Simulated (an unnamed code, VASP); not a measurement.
# HfTeS in two plane-wave programs, part 2 of 2

One calculation is typed for both programs; each brings its own data sets. How far apart do they land? The cell is taken from a series of runs on this material, whose earlier steps may have relaxed, scaled, displaced or heated it; both programs get it as it stands.

VASP 6.6.1 and the unnamed code.

So far: The starting structure; the unnamed code: zone-centre phonons, PBEsol.

### Step 3. VASP: zone-centre phonons, PBEsol

Level of this step: PBEsol; plane waves and PAW (Hf_pv, S, Te) (VASP).

The same cell, functional, mesh and smearing now go to VASP, with its own data sets.

Lines of VASP's logs that name or quote its potential files are left out.

Contents of INCAR:

```
SYSTEM = HfTeS
PREC = Accurate
ENCUT = 500
EDIFF = 1E-08
NELM = 120
ISMEAR = 1
SIGMA = 0.2
LREAL = .FALSE.
ALGO = Normal
GGA = PS
NBANDS = 17
LASPH = .TRUE.
LORBIT = 11
LWAVE = .FALSE.
LCHARG = .FALSE.
ISIF = 2
IBRION = 8
GGA_COMPAT = .FALSE.
NELMDL = -8
KPAR = 2
```

Contents of POSCAR:

```
HfTeS
1.0
    3.7717415814      0.0000000000      0.0000000000
   -1.8858707907      3.2664240260      0.0000000000
    0.0000000000      0.0000000000     30.0000000000
Hf S Te
1 1 1
Direct
    0.0000000000      0.0000000000      0.3389635481
    0.3333333333      0.6666666667      0.3816099224
    0.6666666667      0.3333333333      0.2760931961
```

Contents of KPOINTS:

```
Automatic mesh
0
Gamma
15 15 1
0 0 0
```

Potentials, in the order of the species: Hf_pv, S and Te (PBE family, release 64).

Started as:

```sh
$ mpirun -np 2 vasp_std
```

Numbers of over 12 decimals in the logs are rounded to 6 here.

Log:

```text
[banner, memory and clock lines left out]
running    2 mpi-ranks, on    1 nodes
 distrk:  each k-point on    1 cores,    2 groups
 distr:  one band on    1 cores,    1 groups

 POSCAR found type information on POSCAR HfS Te
 POSCAR found :  3 types and       3 ions
|                                                                             |
|               ----> ADVICE to this user running VASP <----                  |
|                                                                             |
|     You enforced a specific xc type in the INCAR file but a different       |
|     [... a line on the potential file left out ...]
|     I HOPE YOU KNOW WHAT YOU ARE DOING!                                     |
|                                                                             |

 LDA part: xc-table for (Slater+PW92), standard interpolation
 POSCAR, INCAR and KPOINTS ok, starting setup
 FFT: planning ... GRIDC
 FFT: planning ... GRID_SOFT
 FFT: planning ... GRID
 WAVECAR not read
 entering main loop
       N       E                     dE             d eps       ncg     rms          rms(c)
DAV:   1     0.103667991079E+03    0.10367E+03   -0.86809E+03  1142   0.871E+02
DAV:   2    -0.102803934965E+02   -0.11395E+03   -0.11126E+03  1234   0.157E+02
DAV:   3    -0.229874786130E+02   -0.12707E+02   -0.12653E+02  1318   0.523E+01
DAV:   4    -0.232362174918E+02   -0.24874E+00   -0.24755E+00  1388   0.873E+00
DAV:   5    -0.232405506369E+02   -0.43331E-02   -0.43319E-02  1459   0.999E-01
DAV:   6    -0.232406052517E+02   -0.54615E-04   -0.54611E-04  1412   0.103E-01
DAV:   7    -0.232406062473E+02   -0.99554E-06   -0.99536E-06  1460   0.122E-02
DAV:   8    -0.232406062630E+02   -0.15702E-07   -0.15570E-07  1428   0.140E-03    0.470E+01
DAV:   9    -0.220557313329E+02    0.11849E+01   -0.37818E+00  1054   0.872E+00    0.332E+01
DAV:  10    -0.220128719495E+02    0.42859E-01   -0.19005E+00  1205   0.716E+00    0.830E+00
DAV:  11    -0.219336663607E+02    0.79206E-01   -0.47894E-01  1181   0.352E+00    0.170E+00
DAV:  12    -0.219302485886E+02    0.34178E-02   -0.54376E-02  1175   0.119E+00    0.669E-01
DAV:  13    -0.219298269792E+02    0.42161E-03   -0.42938E-03  1247   0.374E-01    0.169E-01
DAV:  14    -0.219296891968E+02    0.13778E-03   -0.34748E-04  1296   0.105E-01    0.958E-02
[...]
DAV:  25    -0.219303939619E+02   -0.53615E-05   -0.12312E-07  1117   0.833E-04    0.264E-04
DAV:  26    -0.219303970169E+02   -0.30550E-05   -0.85836E-08  1098   0.647E-04    0.399E-04
DAV:  27    -0.219303975578E+02   -0.54091E-06   -0.22180E-09  1083   0.181E-04    0.101E-04
DAV:  28    -0.219303979845E+02   -0.42671E-06   -0.36041E-09   941   0.171E-04    0.735E-05
DAV:  29    -0.219303980930E+02   -0.10858E-06   -0.11899E-10  1065   0.739E-05    0.400E-05
DAV:  30    -0.219303981373E+02   -0.44208E-07    0.14673E-10   910   0.456E-05    0.334E-05
DAV:  31    -0.219303981493E+02   -0.12046E-07    0.31153E-10   899   0.225E-05    0.820E-06
DAV:  32    -0.219303981512E+02   -0.19338E-08    0.35665E-10   788   0.103E-05
   1 F= -.21930398E+02 E0= -.21930804E+02  d E =0.121903E-02
 Linear response reoptimize wavefunctions to high precision
DAV:   1    -0.219303981539E+02   -0.26544E-08    0.36097E-10   883   0.125E-05
DAV:   2    -0.219303981540E+02   -0.71850E-10    0.37721E-10   714   0.403E-06
 Linear response DOF=           6
 Linear response progress:
  Degree of freedom:   1/  6
       N       E                     dE             d eps       ncg     rms          rms(c)
RMM:   1    -0.217797984848E+00   -0.21780E+00    0.42518E+00  4057   0.130E+01
RMM:   2    -0.222983252662E+00   -0.51853E-02   -0.41507E-02  5825   0.131E+00    0.587E-01
RMM:   3    -0.222631404065E+00    0.35185E-03   -0.21219E-03  8292   0.222E-01    0.239E-01
RMM:   4    -0.222265853917E+00    0.36555E-03   -0.20254E-04  8182   0.771E-02    0.156E-01
RMM:   5    -0.221920096783E+00    0.34576E-03   -0.47271E-05  8341   0.432E-02    0.120E-02
[...]
RMM:  10    -0.271317311101E+00   -0.12202E-06    0.11190E-06  2226   0.114E-03    0.371E-03
RMM:  11    -0.271317698528E+00   -0.38743E-06    0.97855E-07  2202   0.460E-04    0.517E-03
RMM:  12    -0.271315577020E+00    0.21215E-05    0.41599E-07  1756   0.125E-03    0.355E-03
RMM:  13    -0.271315027409E+00    0.54961E-06    0.36324E-07  1929   0.835E-04    0.504E-03
RMM:  14    -0.271315676063E+00   -0.64865E-06   -0.69891E-08  2058   0.371E-04    0.244E-03
RMM:  15    -0.271316145137E+00   -0.46907E-06   -0.97208E-08  1905   0.350E-04    0.106E-03
RMM:  16    -0.271316675094E+00   -0.52996E-06   -0.11069E-07  1934   0.351E-04    0.334E-04
RMM:  17    -0.271316765679E+00   -0.90585E-07    0.88774E-08  2034   0.224E-04    0.535E-04
RMM:  18    -0.271316701156E+00    0.64523E-07   -0.11234E-09  1888   0.224E-04    0.151E-04
RMM:  19    -0.271316668225E+00    0.32931E-07    0.55033E-08  2042   0.142E-04    0.104E-04
RMM:  20    -0.271316627108E+00    0.41117E-07   -0.91119E-09  1936   0.154E-04    0.140E-05
RMM:  21    -0.271316618475E+00    0.86333E-08    0.47436E-08  2068   0.111E-04    0.381E-05
 first order change of Fermi-energy   0.22867E+01
 force on displaced ion       1 direction 3 :  -0.000  -0.000 -15.277
 Linear response progress:
  Degree of freedom:   3/  6
[...]
RMM:  18    -0.105130189746E+00   -0.23483E-09   -0.10608E-07  3482   0.498E-05    0.991E-08
 first order change of Fermi-energy   0.13681E-03
 force on displaced ion       2 direction 1 :  -5.491   0.001   0.001
 Linear response progress:
  Degree of freedom:   4/  6
       N       E                     dE             d eps       ncg     rms          rms(c)
RMM:   1    -0.139833853653E+00   -0.13983E+00    0.42807E-02  2283   0.179E+00
RMM:   2    -0.139064509073E+00    0.76934E-03   -0.30569E-03  1555   0.308E-01    0.466E-01
RMM:   3    -0.139009561678E+00    0.54947E-04   -0.61072E-04  1638   0.107E-01    0.260E-01
RMM:   4    -0.139125672034E+00   -0.11611E-03   -0.18088E-04  1711   0.523E-02    0.385E-02
RMM:   5    -0.139073894794E+00    0.51777E-04   -0.12296E-05  1637   0.164E-02    0.216E-02
RMM:   6    -0.139040817629E+00    0.33077E-04   -0.22038E-06  1632   0.661E-03    0.755E-03
RMM:   7    -0.139037883235E+00    0.29344E-05   -0.45623E-07  1646   0.299E-03    0.154E-03
RMM:   8    -0.139044247556E+00   -0.63643E-05   -0.20481E-07  1643   0.144E-03    0.142E-03
RMM:   9    -0.139041827148E+00    0.24204E-05   -0.16682E-07  1668   0.973E-04    0.566E-04
RMM:  10    -0.139039681579E+00    0.21456E-05   -0.15717E-07  1581   0.375E-04    0.209E-04
RMM:  11    -0.139037505409E+00    0.21762E-05   -0.12731E-07  1730   0.584E-04    0.107E-04
RMM:  12    -0.139037263991E+00    0.24142E-06   -0.32198E-07  1742   0.302E-04    0.112E-04
RMM:  13    -0.139036614424E+00    0.64957E-06   -0.73484E-08  1766   0.297E-04    0.368E-05
RMM:  14    -0.139036582505E+00    0.31919E-07   -0.77050E-09  1769   0.151E-04    0.498E-05
RMM:  15    -0.139036661374E+00   -0.78869E-07    0.10868E-07  1815   0.166E-04    0.149E-05
RMM:  16    -0.139036638089E+00    0.23285E-07    0.14330E-07  1723   0.102E-04    0.655E-06
RMM:  17    -0.139036613609E+00    0.24480E-07    0.19811E-07  1670   0.830E-05    0.647E-06
RMM:  18    -0.139036595711E+00    0.17897E-07    0.16142E-07  1689   0.798E-05    0.192E-06
RMM:  19    -0.139036592461E+00    0.32505E-08    0.18794E-07  1584   0.654E-05    0.291E-06
RMM:  20    -0.139036600487E+00   -0.80263E-08    0.18475E-07  1588   0.633E-05    0.777E-07
RMM:  21    -0.139036599039E+00    0.14484E-08    0.19168E-07  1261   0.606E-05    0.377E-07
RMM:  22    -0.139036597573E+00    0.14654E-08    0.18954E-07  1504   0.615E-05    0.235E-07
RMM:  23    -0.139036597663E+00   -0.89300E-10    0.19247E-07  1098   0.602E-05    0.154E-07
RMM:  24    -0.139036597400E+00    0.26294E-09    0.19126E-07  1135   0.604E-05    0.951E-08
 first order change of Fermi-energy  -0.15105E+01
 force on displaced ion       2 direction 3 :   0.000  -0.000  -8.284
 Linear response progress:
  Degree of freedom:   5/  6
       N       E                     dE             d eps       ncg     rms          rms(c)
RMM:   1    -0.411141583886E-01   -0.41114E-01    0.29510E-02  9409   0.890E-01
RMM:   2    -0.420363241106E-01   -0.92217E-03   -0.17374E-03  7199   0.196E-01    0.236E-01
RMM:   3    -0.421297647231E-01   -0.93441E-04   -0.17925E-04  6838   0.676E-02    0.148E-01
RMM:   4    -0.423298088925E-01   -0.20004E-03   -0.70855E-05  6639   0.448E-02    0.107E-02
RMM:   5    -0.423032247179E-01    0.26584E-04   -0.45142E-06  7100   0.112E-02    0.634E-03
RMM:   6    -0.422916074122E-01    0.11617E-04   -0.79281E-07  7029   0.455E-03    0.195E-03
RMM:   7    -0.422929337323E-01   -0.13263E-05   -0.78501E-08  7245   0.139E-03    0.134E-03
RMM:   8    -0.422912006617E-01    0.17331E-05    0.30115E-08  7033   0.566E-04    0.450E-04
RMM:   9    -0.422914197924E-01   -0.21913E-06   -0.21080E-08  7506   0.203E-04    0.228E-04
RMM:  10    -0.422914702367E-01   -0.50444E-07   -0.14473E-08  7326   0.938E-05    0.644E-05
RMM:  11    -0.422914421530E-01    0.28084E-07   -0.14091E-08  7612   0.427E-05    0.151E-05
RMM:  12    -0.422914230000E-01    0.19153E-07   -0.22423E-08  7471   0.297E-05    0.890E-06
RMM:  13    -0.422914132838E-01    0.97163E-08   -0.27397E-08  6509   0.270E-05    0.107E-06
 first order change of Fermi-energy   0.18042E-03
 force on displaced ion       3 direction 1 :  -2.829  -0.000  -0.001
 Linear response progress:
  Degree of freedom:   6/  6
       N       E                     dE             d eps       ncg     rms          rms(c)
RMM:   1    -0.800381205048E-01   -0.80038E-01    0.54946E-02  2210   0.951E-01
RMM:   2    -0.804341508928E-01   -0.39603E-03   -0.23409E-03  1736   0.233E-01    0.510E-01
RMM:   3    -0.803639601998E-01    0.70191E-04   -0.25969E-04  1580   0.811E-02    0.305E-01
RMM:   4    -0.804540869337E-01   -0.90127E-04   -0.10103E-04  1523   0.449E-02    0.446E-02
RMM:   5    -0.804265122183E-01    0.27575E-04   -0.17803E-05  1549   0.199E-02    0.136E-02
RMM:   6    -0.804191938450E-01    0.73184E-05   -0.13406E-06  1661   0.607E-03    0.815E-03
RMM:   7    -0.804115559964E-01    0.76378E-05   -0.71164E-07  1687   0.332E-03    0.266E-03
RMM:   8    -0.804161419604E-01   -0.45860E-05   -0.92868E-08  1656   0.135E-03    0.194E-03
RMM:   9    -0.804174044026E-01   -0.12624E-05   -0.60822E-08  1732   0.523E-04    0.125E-03
RMM:  10    -0.804180367334E-01   -0.63233E-06   -0.66331E-08  1636   0.395E-04    0.415E-04
RMM:  11    -0.804194944168E-01   -0.14577E-05    0.63938E-08  1654   0.302E-04    0.165E-04
RMM:  12    -0.804201163962E-01   -0.62198E-06    0.20414E-07  1758   0.256E-04    0.169E-04
RMM:  13    -0.804209487640E-01   -0.83237E-06    0.20393E-07  1786   0.305E-04    0.658E-05
RMM:  14    -0.804210022862E-01   -0.53522E-07    0.21183E-07  1798   0.135E-04    0.285E-05
[...]
RMM:  20    -0.804210723471E-01   -0.34329E-08    0.30166E-07  1594   0.688E-05    0.885E-07
RMM:  21    -0.804210718742E-01    0.47293E-09    0.29604E-07  1378   0.652E-05    0.115E-06
RMM:  22    -0.804210719640E-01   -0.89780E-10    0.30245E-07  1530   0.656E-05    0.888E-07
RMM:  23    -0.804210719478E-01    0.16110E-10    0.30094E-07  1145   0.643E-05    0.422E-07
RMM:  24    -0.804210716384E-01    0.30950E-09    0.30209E-07  1194   0.645E-05    0.249E-07
RMM:  25    -0.804210718299E-01   -0.19159E-09    0.30138E-07  1007   0.643E-05    0.229E-07
RMM:  26    -0.804210719151E-01   -0.85134E-10    0.30261E-07   988   0.643E-05    0.111E-07
RMM:  27    -0.804210718171E-01    0.97950E-10    0.30175E-07   978   0.643E-05    0.950E-08
 first order change of Fermi-energy  -0.77640E+00
 force on displaced ion       3 direction 3 :   0.000   0.000  -9.211
 Linear response finished
```

Parts of OUTCAR (step 3):

```text
ion  position               nearest neighbor table
   1  0.000  0.000  0.339-   2 2.53   2 2.53   2 2.53   3 2.88   3 2.88   3 2.88
   2  0.333  0.667  0.382-   1 2.53   1 2.53   1 2.53
   3  0.667  0.333  0.276-   1 2.88   1 2.88   1 2.88

  LATTYP: Found a hexagonal cell.
 ALAT       =     3.7717415814
 C/A-ratio  =     7.9538853213

 Subroutine GETGRP returns: Found  6 space group operations
 (whereof  6 operations were pure point group operations)

The static configuration has the point symmetry C_3v.

 Found     27 irreducible k-points:

   k-points           NKPTS =     27   k-points in BZ     NKDIM =     27   number of bands    NBANDS=     17

   dimension x,y,z NGX =    28 NGY =   28 NGZ =  224
   dimension x,y,z NGXF=    56 NGYF=   56 NGZF=  448

   ENCUT  =  500.0 eV  36.75 Ry    6.06 a.u.   6.88  6.88 54.70*2*pi/ulx,y,z

   NELECT =      22.0000    total number of electrons

 k-points in reciprocal lattice and weights: Automatic mesh
   0.00000000  0.00000000  0.00000000       0.004
   0.06666667  0.00000000  0.00000000       0.027
   0.13333333  0.00000000  0.00000000       0.027
   0.20000000  0.00000000  0.00000000       0.027
   0.26666667  0.00000000  0.00000000       0.027
   0.33333333  0.00000000  0.00000000       0.027
   0.40000000  0.00000000  0.00000000       0.027
   0.46666667  0.00000000  0.00000000       0.027
   0.06666667  0.06666667  0.00000000       0.027
[...]
0.33333333  0.26666667  0.00000000       0.053
   0.33333333  0.33333333  0.00000000       0.009

 average (electrostatic) potential at core
       1 -45.8063       2 -94.5783       3 -96.4431

  Total       -0.6255049     -0.6255049     -0.0874568      0.0000000     -0.0000000     -0.0000000
  in kB       -2.7114746     -2.7114746     -0.3791128      0.0000000     -0.0000000     -0.0000000
  external PRESSURE =      -1.9340207 kB  Pullay stress =       0.0000000 kB

  energy-cutoff  :      500.00
  volume of cell :      369.60
      direct lattice vectors                 reciprocal lattice vectors
     3.771741581  0.000000000  0.000000000     0.265129511  0.153072594  0.000000000
    -1.885870791  3.266424026  0.000000000     0.000000000  0.306145189  0.000000000
     0.000000000  0.000000000 30.000000000     0.000000000  0.000000000  0.033333333

 POSITION                                       TOTAL-FORCE (eV/Angst)
 -----------------------------------------------------------------------------------
      0.00000      0.00000     10.16891        -0.000000     -0.000000      0.023042
     -0.00000      2.17762     11.44830        -0.000000     -0.000000     -0.036678
      1.88587      1.08881      8.28280         0.000000      0.000000      0.013636
 -----------------------------------------------------------------------------------
    total drift:                               -0.000000      0.000000     -0.000114

 Eigenvectors and eigenvalues of the dynamical matrix
 ----------------------------------------------------

   1 f  =    8.568292 THz    53.836164 2PiTHz  285.807445 cm-1    35.435591 meV
             X         Y         Z           dx          dy          dz
      0.000000  0.000000 10.168906     0.000000    0.000000   -0.409433
     -0.000000  2.177616 11.448298     0.000000   -0.000000    0.911934
      1.885871  1.088808  8.282796    -0.000000    0.000000    0.027212

   2 f  =    6.816248 THz    42.827752 2PiTHz  227.365574 cm-1    28.189726 meV
             X         Y         Z           dx          dy          dz
      0.000000  0.000000 10.168906     0.283650   -0.000076    0.000000
     -0.000000  2.177616 11.448298    -0.948616    0.000254    0.000000
      1.885871  1.088808  8.282796     0.140254   -0.000037   -0.000000

   3 f  =    6.816248 THz    42.827752 2PiTHz  227.365574 cm-1    28.189726 meV
             X         Y         Z           dx          dy          dz
      0.000000  0.000000 10.168906     0.000076    0.283650    0.000000
     -0.000000  2.177616 11.448298    -0.000254   -0.948616   -0.000000
      1.885871  1.088808  8.282796     0.000037    0.140254   -0.000000

   4 f  =    5.317873 THz    33.413179 2PiTHz  177.385137 cm-1    21.992944 meV
             X         Y         Z           dx          dy          dz
      0.000000  0.000000 10.168906     0.000000    0.000000    0.551805
     -0.000000  2.177616 11.448298     0.000000   -0.000000    0.271278
      1.885871  1.088808  8.282796    -0.000000   -0.000000   -0.788619

   5 f  =    2.733541 THz    17.175347 2PiTHz   91.181124 cm-1    11.305013 meV
             X         Y         Z           dx          dy          dz
      0.000000  0.000000 10.168906     0.625951    0.000080    0.000000
     -0.000000  2.177616 11.448298     0.072363    0.000009   -0.000000
      1.885871  1.088808  8.282796    -0.776498   -0.000099    0.000000

   6 f  =    2.733541 THz    17.175347 2PiTHz   91.181124 cm-1    11.305013 meV
             X         Y         Z           dx          dy          dz
      0.000000  0.000000 10.168906    -0.000080    0.625951    0.000000
     -0.000000  2.177616 11.448298    -0.000009    0.072363    0.000000
      1.885871  1.088808  8.282796     0.000099   -0.776498    0.000000

   7 f/i=    0.000633 THz     0.003974 2PiTHz    0.021099 cm-1     0.002616 meV
             X         Y         Z           dx          dy          dz
      0.000000  0.000000 10.168906    -0.000000   -0.000000    0.726550
     -0.000000  2.177616 11.448298    -0.000000   -0.000000    0.307870
      1.885871  1.088808  8.282796    -0.000000   -0.000000    0.614280

   8 f/i=    0.000822 THz     0.005162 2PiTHz    0.027403 cm-1     0.003398 meV
             X         Y         Z           dx          dy          dz
      0.000000  0.000000 10.168906    -0.372244    0.623829    0.000000
     -0.000000  2.177616 11.448298    -0.157847    0.264530    0.000000
      1.885871  1.088808  8.282796    -0.314783    0.527533    0.000000

   9 f/i=    0.000822 THz     0.005162 2PiTHz    0.027403 cm-1     0.003398 meV
             X         Y         Z           dx          dy          dz
      0.000000  0.000000 10.168906     0.623829    0.372244    0.000000
     -0.000000  2.177616 11.448298     0.264530    0.157847    0.000000
      1.885871  1.088808  8.282796     0.527533    0.314783    0.000000

 ELASTIC MODULI CONTR FROM IONIC RELAXATION (kBar)
 Direction    XX          YY          ZZ          XY          YZ          ZX
 --------------------------------------------------------------------------------
 XX         -97.3521    -60.7753   -129.1053      0.0000     45.5594      0.0000
 YY         -60.7753    -97.3521   -129.1053     -0.0000    -45.5594      0.0000
 ZZ        -129.1053   -129.1053   -224.5619     -0.0000     -0.0000      0.0000
 XY           0.0000     -0.0000     -0.0000    -18.2884     -0.0000     41.8639
 YZ          45.5594    -45.5594     -0.0000     -0.0000   -123.7400      0.0000
 ZX           0.0000      0.0000      0.0000     41.8639      0.0000    -99.8122
 --------------------------------------------------------------------------------
```

### Step 4. Side by side

Known differences besides the potentials themselves: the unnamed code cuts the interaction across the vacuum, VASP repeats the sheet without a dipole correction; the data sets hold 48 valence electrons in the unnamed code (on its PAW soft_1 files) and 22 in VASP; the cutoff is 420 eV in the unnamed code and 500 eV in VASP; the unnamed code makes its cores anew for this functional, VASP keeps those of its PBE data sets. Total energies have different zeros and are not compared.

Both answers:

| quantity | unnamed code | VASP | difference |
| --- | --- | --- | --- |
| optical mode 1 to 2 (cm⁻¹) | 91.6 | 91.2 | +0.50 % |
| optical mode 3 (cm⁻¹) | 177.3 | 177.4 | -0.04 % |
| optical mode 4 to 5 (cm⁻¹) | 228.1 | 227.4 | +0.30 % |
| optical mode 6 (cm⁻¹) | 285.3 | 285.8 | -0.17 % |

Modes are paired by rising frequency, not by their patterns, so a pair may set unlike modes beside each other; they are those without the splitting of longitudinal modes. Where the cell holds vacuum, a pressure given here is an average over it and none of the material.

### Step 5. Summary of results

```
r.m.s. difference of the optical zone-centre modes, each program's sorted by frequency (zone-centre phonons, PBEsol) : 0.51 cm⁻¹
difference in optical mode 1 to 2 (zone-centre phonons, PBEsol)                                                      : +0.5 %
```

The r.m.s. difference of the optical zone-centre modes, each program's sorted by frequency is 0.51 cm⁻¹ (zone-centre phonons, PBEsol). The data sets hold unlike numbers of valence electrons (48 in the unnamed code and 22 in VASP), so part of the differences may come from the potentials. Among the rows given in per cent, the largest difference of the zone-centre phonons, PBEsol pair is in optical mode 1 to 2, +0.5 %. How closely two codes agree says nothing of how well the functional describes the real material.

[Lines on the potential files, build, host, timing and source positions are cut from VASP's logs without a mark.]

[Logs are printed without paths, hosts, clocks, repeated set-up lines and the standing remarks that a program may print on its own settings, such as how far it seeks lower states.]

[Hosts, paths, dates, database ids (printed as entryN), source tags and the programs' standing remarks are cut or masked in the printed files.]

[VASP runs that did not converge can be left out without a line of their own.]
